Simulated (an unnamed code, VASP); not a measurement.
# Cross-check of Mo4CO (CO/Mo(110)) between VASP and the unnamed code

One calculation is typed for both programs; each brings its own data sets. How far apart do they land? Of the first pair: The structure shown is the start of the unnamed-code relaxation below; VASP solves that cell, so the two are compared at the walk's first step.

Main program and level: unnamed code; plane waves, with VASP 6.6.1 beside it; RPBE.

**1. Set-up**

The cell holds 6 atoms: 4 Mo, 1 C and 1 O. Its edges and angles: a = 2.728 Å, b = 2.728 Å, c = 27.499 Å, α = 90.0°, β = 90.0°, γ = 70.5°. Vacuum lies along c.

**2. The unnamed code: relaxation, RPBE**

The unnamed code runs on its default PAW (the set named soft_2) files.

The two programs are compared at the cell with which this relaxation starts, whose forces are those of its first step.

Contents of input.yaml:

```yaml
crystal:
  lattice:
    - [2.2273863607, -1.575, 0.0]
    - [2.2273863607, 1.575, 0.0]
    - [0.0, 0.0, 27.4993094706]
  atoms:
    - { symbol: Mo, position: [0.0, 0.0, 0.3272809453] }
    - { symbol: Mo, position: [0.5, 0.5, 0.4082788469] }
    - { symbol: Mo, position: [0.0, 0.0, 0.4908120047] }
    - { symbol: Mo, position: [0.5, 0.5, 0.5695848639] }
    - { symbol: C, position: [0.0, 0.0, 0.6305361772] }
    - { symbol: O, position: [0.0, 0.0, 0.6727190547] }
kpoints:
  mp_grid: { grid: [12, 12, 1] }
hamiltonian:
  xc: rpbe
scf:
  occupations: { method: fermi_dirac, width: 0.1 }
  convergence: { dr2_threshold: 1.0e-08 }
efield:
  axis: 3
  dipole_correction: true
  ramp_position: 0.97
  ramp_width: 0.06
relax:
  f_tol: 0.02
  max_steps: 60
  constraints: [{ sites: [0, 1] }]
output:
  bader: true
  write_potential: true
  write_density: true
  volumetric_format: npy
```

Launch:

```bash
> dft run input.yaml --threads 4 --pin off --max-ram 6144MiB --backend cpu --events-out ev --progress --plain --runs-dir out
```

Numbers of over 12 decimals in the logs are rounded to 6 here.

What it wrote:

```text
Engine: dft, x86_64-unknown-linux-gnu
Pseudopotentials: kind: paw
Pseudopotential: Mo, paw, valence charge 14, recommended cutoff 420 eV (normal), Mo.paw
Pseudopotential: C, paw, valence charge 4, recommended cutoff 420 eV (normal), C.paw
Pseudopotential: O, paw, valence charge 6, recommended cutoff 420 eV (normal), O.paw
Functional definition: RPBE
  parameter kappa = 0.804
  parameter beta = 0.066725
  exchange = rpbe_x(kappa = kappa, mu = beta*pi^2/3)
  correlation = pbe_c(beta = beta)
Crystal: 6 atoms, lattice volume = 192.942 Å³
Basis set: ecut = 420 eV, 3817 PW (Γ), exchange–correlation on 40×40×384 points (8 copies of the dense FFT grid, shifted against one another)
Bands: 40, of which v1, the nominal top of the filled ones, is band 33 counted from 1 (32 counted from 0)
Symmetry: 4 space group operations
Space group: Cmm2 (ITA 35), of the structure as read, at distance tolerance 5.8e-5 Å
k-points: 43 of 144
Non-local potential: Mo, projectors of the file, l = 0: 3, l = 1: 2, l = 2: 2, l = 3: 1
Non-local potential: C, projectors of the file, l = 0: 2, l = 1: 2, l = 2: 1
Non-local potential: O, projectors of the file, l = 0: 2, l = 1: 2, l = 2: 1
PAW form: soft (Blöchl's): semilocal exchange-correlation on the pseudo side does not see the compensation charge
PAW frozen core: Mo, regenerated for the run's functional, and the local potential with it (the file was generated under x = pbe(κ = 0.804, μ = 0.219515), c = pbe(β = 0.066725))
PAW frozen core: C, regenerated for the run's functional, and the local potential with it (the file was generated under x = pbe(κ = 0.804, μ = 0.219515), c = pbe(β = 0.066725))
PAW frozen core: O, regenerated for the run's functional, and the local potential with it (the file was generated under x = pbe(κ = 0.804, μ = 0.219515), c = pbe(β = 0.066725))
PAW one-centre angular grid: Mo, 590 points (default); XC on 64 Gauss nodes
PAW one-centre angular grid: C, 110 points (default); XC on 64 Gauss nodes
PAW one-centre angular grid: O, 110 points (default); XC on 64 Gauss nodes
Initial density: superposition of atomic densities (neutral atoms: chi_scale 0, normalization atom), corrected by the library's trained network
Initial wavefunctions: pseudopotential atomic-orbital guess
Functional: x = rpbe, c = pbe(β = 0.066725)
SCF iter   1: F=—  HF=-20670.779303 eV  |F-HF|=—  |Δ(HF+E_count)|=         —  Δρ=1.59e-2  dr2=1.36e1  ethr=1.77e-3  p=-0.040 e·Å  D=-3.76e-2 V/Å  ΔV_dip=1.03 eV  dr2_dipole=6.55e0  V_vac-E_F(+/−)=6.02/4.99 eV  ⟨swp⟩=8.4  Hψ=8838  notcnv=0
efield: sawtooth ramp at fractional position 0.9700 (set: `efield.ramp_position`, or a place that a band, a saddle search or an elastic batch's reference lends), width 0.0600; the density the first Hamiltonian is built on has a dipole p = -0.040 e·Å; the dipole correction subtracts the counter field D = -3.76e-2 V/Å, which shifts the + side's vacuum level by +1.03 eV against the − side's; the planar-averaged density in the ramp window peaks in size at 2.0e-5 e/Å³
preconditioner: auto → LDOS  [metal: Δε(μ)=0.012 eV  Ē_g=5.266 eV  σ=0.100 eV  W_gap=0.03  n_scr=18 (ndim 8)  ℏωp=15.1 eV  f_vac=0.541  D(μ)=3.43/eV (n_scr^D=14)  β→1.0]
SCF iter   2: F=—  HF=-20670.525524 eV  |F-HF|=—  |Δ(HF+E_count)|=   2.54e-1  Δρ=7.44e-3  dr2=5.79e-1  ethr=1.77e-3  p=-0.098 e·Å  D=-9.23e-2 V/Å  ΔV_dip=2.54 eV  dr2_dipole=1.91e-1  V_vac-E_F(+/−)=6.98/4.44 eV  ⟨swp⟩=2.2  Hψ=2348  notcnv=0
SCF iter   3: F=—  HF=-20670.510213 eV  |F-HF|=—  |Δ(HF+E_count)|=   1.53e-2  Δρ=1.89e-3  dr2=3.30e-2  ethr=8.78e-4  p=-0.087 e·Å  D=-8.17e-2 V/Å  ΔV_dip=2.25 eV  dr2_dipole=1.51e-2  V_vac-E_F(+/−)=6.78/4.53 eV  ⟨swp⟩=2.0  Hψ=2459  notcnv=0
SCF iter   4: F=—  HF=-20670.508766 eV  |F-HF|=—  |Δ(HF+E_count)|=   1.45e-3  Δρ=3.13e-4  dr2=1.10e-3  ethr=5.00e-5  p=-0.090 e·Å  D=-8.46e-2 V/Å  ΔV_dip=2.33 eV  dr2_dipole=5.13e-4  V_vac-E_F(+/−)=6.83/4.50 eV  ⟨swp⟩=2.0  Hψ=1974  notcnv=0
SCF iter   5: F=—  HF=-20670.508868 eV  |F-HF|=—  |Δ(HF+E_count)|=   1.02e-4  Δρ=8.22e-5  dr2=5.41e-5  ethr=1.67e-6  p=-0.091 e·Å  D=-8.52e-2 V/Å  ΔV_dip=2.34 eV  dr2_dipole=4.99e-6  V_vac-E_F(+/−)=6.83/4.49 eV  ⟨swp⟩=2.7  Hψ=2592  notcnv=0
SCF iter   6: F=—  HF=-20670.508875 eV  |F-HF|=—  |Δ(HF+E_count)|=   7.45e-6  Δρ=3.11e-5  dr2=4.63e-6  ethr=8.19e-8  p=-0.091 e·Å  D=-8.52e-2 V/Å  ΔV_dip=2.34 eV  dr2_dipole=1.19e-7  V_vac-E_F(+/−)=6.83/4.49 eV  ⟨swp⟩=2.6  Hψ=2954  notcnv=0
SCF iter   7: F=—  HF=-20670.509138 eV  |F-HF|=—  |Δ(HF+E_count)|=   2.63e-4  Δρ=8.45e-6  dr2=2.76e-7  ethr=7.02e-9  p=-0.091 e·Å  D=-8.53e-2 V/Å  ΔV_dip=2.34 eV  dr2_dipole=1.44e-8  V_vac-E_F(+/−)=6.83/4.49 eV  ⟨swp⟩=2.3  Hψ=2836  notcnv=0
[...]
SCF iter   3: F=—  HF=-20670.572926 eV  |F-HF|=—  |Δ(HF+E_count)|=   5.94e-3  Δρ=1.40e-3  dr2=4.46e-3  ethr=7.27e-5  p=-0.101 e·Å  D=-9.47e-2 V/Å  ΔV_dip=2.61 eV  dr2_dipole=1.49e-4  V_vac-E_F(+/−)=7.08/4.48 eV  ⟨swp⟩=2.6  Hψ=3068  notcnv=0
SCF iter   4: F=—  HF=-20670.572205 eV  |F-HF|=—  |Δ(HF+E_count)|=   7.21e-4  Δρ=2.22e-4  dr2=2.50e-4  ethr=6.76e-6  p=-0.101 e·Å  D=-9.49e-2 V/Å  ΔV_dip=2.61 eV  dr2_dipole=4.16e-5  V_vac-E_F(+/−)=7.09/4.48 eV  ⟨swp⟩=2.7  Hψ=2899  notcnv=0
[...]
efield: sawtooth ramp at fractional position 0.9700 (set: `efield.ramp_position`, or a place that a band, a saddle search or an elastic batch's reference lends), width 0.0600; the density the first Hamiltonian is built on has a dipole p = -0.101 e·Å; the dipole correction subtracts the counter field D = -9.48e-2 V/Å, which shifts the + side's vacuum level by +2.61 eV against the − side's; the planar-averaged density in the ramp window peaks in size at 2.0e-6 e/Å³
preconditioner: auto → LDOS  [metal: Δε(μ)=0.054 eV  Ē_g=6.116 eV  σ=0.100 eV  W_gap=0.13  n_scr=18 (ndim 8)  ℏωp=15.6 eV  f_vac=0.541  D(μ)=3.64/eV (n_scr^D=16)  β→1.0]
SCF iter   2: F=—  HF=-20670.574394 eV  |F-HF|=—  |Δ(HF+E_count)|=   5.08e-4  Δρ=6.31e-4  dr2=2.55e-3  ethr=1.44e-5  p=-0.101 e·Å  D=-9.51e-2 V/Å  ΔV_dip=2.62 eV  dr2_dipole=5.73e-4  V_vac-E_F(+/−)=7.10/4.48 eV  ⟨swp⟩=2.0  Hψ=2775  notcnv=0
SCF iter   3: F=—  HF=-20670.574188 eV  |F-HF|=—  |Δ(HF+E_count)|=   2.07e-4  Δρ=2.53e-4  dr2=2.01e-4  ethr=3.86e-6  p=-0.101 e·Å  D=-9.51e-2 V/Å  ΔV_dip=2.61 eV  dr2_dipole=2.72e-5  V_vac-E_F(+/−)=7.09/4.48 eV  ⟨swp⟩=2.0  Hψ=2485  notcnv=0
SCF iter   4: F=—  HF=-20670.574172 eV  |F-HF|=—  |Δ(HF+E_count)|=   1.57e-5  Δρ=7.64e-5  dr2=3.04e-5  ethr=3.05e-7  p=-0.101 e·Å  D=-9.51e-2 V/Å  ΔV_dip=2.62 eV  dr2_dipole=3.10e-6  V_vac-E_F(+/−)=7.09/4.48 eV  ⟨swp⟩=2.8  Hψ=3007  notcnv=0
SCF iter   5: F=—  HF=-20670.574183 eV  |F-HF|=—  |Δ(HF+E_count)|=   1.15e-5  Δρ=3.13e-5  dr2=5.01e-6  ethr=4.60e-8  p=-0.101 e·Å  D=-9.52e-2 V/Å  ΔV_dip=2.62 eV  dr2_dipole=5.01e-7  V_vac-E_F(+/−)=7.09/4.48 eV  ⟨swp⟩=2.2  Hψ=2470  notcnv=0
SCF iter   6: F=—  HF=-20670.574450 eV  |F-HF|=—  |Δ(HF+E_count)|=   2.66e-4  Δρ=7.73e-6  dr2=2.26e-7  ethr=7.60e-9  p=-0.101 e·Å  D=-9.52e-2 V/Å  ΔV_dip=2.62 eV  dr2_dipole=3.62e-8  V_vac-E_F(+/−)=7.09/4.48 eV  ⟨swp⟩=2.0  Hψ=2453  notcnv=0
SCF iter   7: F=—  HF=-20670.574450 eV  |F-HF|=—  |Δ(HF+E_count)|=   5.05e-7  Δρ=2.23e-6  dr2=1.79e-8  ethr=3.43e-10  p=-0.101 e·Å  D=-9.52e-2 V/Å  ΔV_dip=2.62 eV  dr2_dipole=2.59e-10  V_vac-E_F(+/−)=7.09/4.48 eV  ⟨swp⟩=2.5  Hψ=3309  notcnv=0
SCF iter   8: F=-20670.574450 eV  HF=-20670.574450 eV  |F-HF|=1.49e-8  |Δ(HF+E_count)|=   7.69e-8  Δρ=6.04e-7  dr2=2.29e-9  ethr=1.52e-11  p=-0.101 e·Å  D=-9.52e-2 V/Å  ΔV_dip=2.62 eV  dr2_dipole=5.28e-12  V_vac-E_F(+/−)=7.09/4.48 eV  ⟨swp⟩=10.2  Hψ=12697  notcnv=0
SCF 4 converged in 8 iterations: F = -20670.574450 eV  dr2 = 2.29e-9
relax step   4: F+E_penalty+E_count = -20670.57445032 eV  Δ(F+E_penalty+E_count) = -1.967e-3 eV  max|allowed force component| = 1.161e-2 eV/Å  Δτ_max = 0.0225 Å  (8 SCF iters, accepted)
NSCF: frozen V_eff on 43 k-points
the band table was solved once a step of the walk had ended and its energy, with any forces and stress, was formed, with the checks that follow a solve (7418 applications of the Hamiltonian). They found nothing against the state; the energy, forces and stress were not computed again (output.eigenvalues in the input reference)
SCF converged after 8 iterations
Free energy (F): -20670.574450 eV
Harris-Foulkes:  -20670.574450 eV  (|F-HF|=1.49e-8)
Internal energy: -20670.451619 eV  (E = F + TS)
E sigma→0 (E₀):  -20670.513035 eV
Entropy (-TS):   -0.122831 eV (-20.472 meV/atom)
Fermi energy:    4.044935 eV
Dipole field:    D = -0.095167 V/Å  (p = -0.101473 e·Å, saw-weighted, corrected)
Work function:   Φ+ = 7.0941 eV   Φ− = 4.4770 eV
Levels:          The Fermi level and band energies are counted from a zero that moves with the ramp; work functions are not
--- Per-component energies (eV) ---
  E_band       = -1225.015401
  E_kinetic    = 2020.507201
  E_local      = -98783.600279  (includes V_loc(G=0)·N_el)
  E_nonlocal   = 642.878826
  E_hartree    = 48287.861280
  E_xc         = -852.753757
  E_vxc        = -1063.787717  (∫ρ·V_xc dr)
  E_paw        = -13091.565042  (= ΣΔE_a)
  E_vpaw       = -613.468747  (= ΣTr[D̂ρ^β])
  E_aug_tail   = 0.002580  (compensation charges beyond the density's cutoff)
  E_efield     = 0.004828  (sawtooth field / dipole correction)
  E_vefield    = -3.277788  (∫n·V_field dr)
  E_ewald      = 41106.612789
  E_core_change = -0.400046  (= ΣΔE_core)
  E_smearing   = -0.122831  (= −TS)
  E_closure    = -0.000000  (closes the sum)
  Σ components = -20670.574450   (vs F -20670.574450, Δ=0.00e0)
--- Forces (eV/Å), atoms counted from 1 ---
  atom   1  Mo     0.00000000     0.00000000     0.41486753
  atom   2  Mo    -0.00000000     0.00000000    -0.40779344
  atom   3  Mo    -0.00000000     0.00000000    -0.00855936
  atom   4  Mo    -0.00000000     0.00000000    -0.00096832
  atom   5  C     -0.00000000     0.00000000    -0.00915426
  atom   6  O      0.00000000     0.00000000     0.01161186
  max |Σ_I F_I| component: 3.99e-6 eV/Å
--- Band table (eV; the first three rows and the last of 43) ---
  k-point 0: bands = [... 29 lower, 2.4909, 2.6339, 3.1571, 3.2593, 4.1114, 4.7450, 5.0429, 5.3370, ... 3 higher]
  k-point 1: bands = [... 29 lower, 2.4185, 2.6637, 2.9511, 3.2696, 4.1940, 4.4138, 4.8957, 5.1974, ... 3 higher]
  k-point 2: bands = [... 29 lower, 2.1987, 2.4038, 3.1121, 3.2573, 3.8008, 4.7891, 4.8767, 5.0774, ... 3 higher]
  k-point 42: bands = [... 29 lower, 2.3513, 3.5989, 4.0713, 4.4156, 5.0913, 5.6979, 5.7113, 6.2592, ... 3 higher]
--- Relaxed structure (4 steps of the walk, 4 accepted, 0 SCFs on fresh bases) ---
  F+E_penalty+E_count = -20670.57445032 eV   max|allowed force component| = 1.161e-2 eV/Å
  atoms:
    - { symbol: Mo, position: [0.0, 0.0, 0.327281] }
    - { symbol: Mo, position: [0.5, 0.5, 0.408279] }
    - { symbol: Mo, position: [-2.88712268806071e-19, -2.88712268806071e-19, 0.490531] }
    - { symbol: Mo, position: [0.5, 0.5, 0.572661] }
    - { symbol: C, position: [-1.126259726168505e-19, -1.126259726168505e-19, 0.630427] }
    - { symbol: O, position: [5.617014442036362e-19, 5.617014442036362e-19, 0.673265] }
--- Bader charges: 6 sites ---
  site symbol  charge [e]  shift [e]
     0     Mo     -0.0625     0.0000
     1     Mo      0.0537     0.0000
     2     Mo      0.0347     0.0000
     3     Mo      0.4602     0.0003
     4      C      0.5145     0.0047
     5      O     -1.0007     0.0050
  estimated error of the sums over rays = 4.8e-4 e
```

It took 27 s on 4 threads of Intel Xeon 6975P-C (Granite Rapids), shared host; peak memory 0.68 GiB.

Reading the cycles: dr2 is the Hartree energy of the density residual (eV), the measure of convergence; HF is the Harris–Foulkes estimate of the energy, which meets the free energy F at convergence.

(Part 1 of 3 ends here.)

[Lines on the potential files, build, host, timing and source positions are cut from VASP's logs without a mark.]

[Logs are printed without paths, hosts, clocks, repeated set-up lines and the standing remarks that a program may print on its own settings, such as how far it seeks lower states.]

[Hosts, paths, dates, database ids (printed as entryN), source tags and the programs' standing remarks are cut or masked in the printed files.]

[VASP runs that did not converge can be left out without a line of their own.]
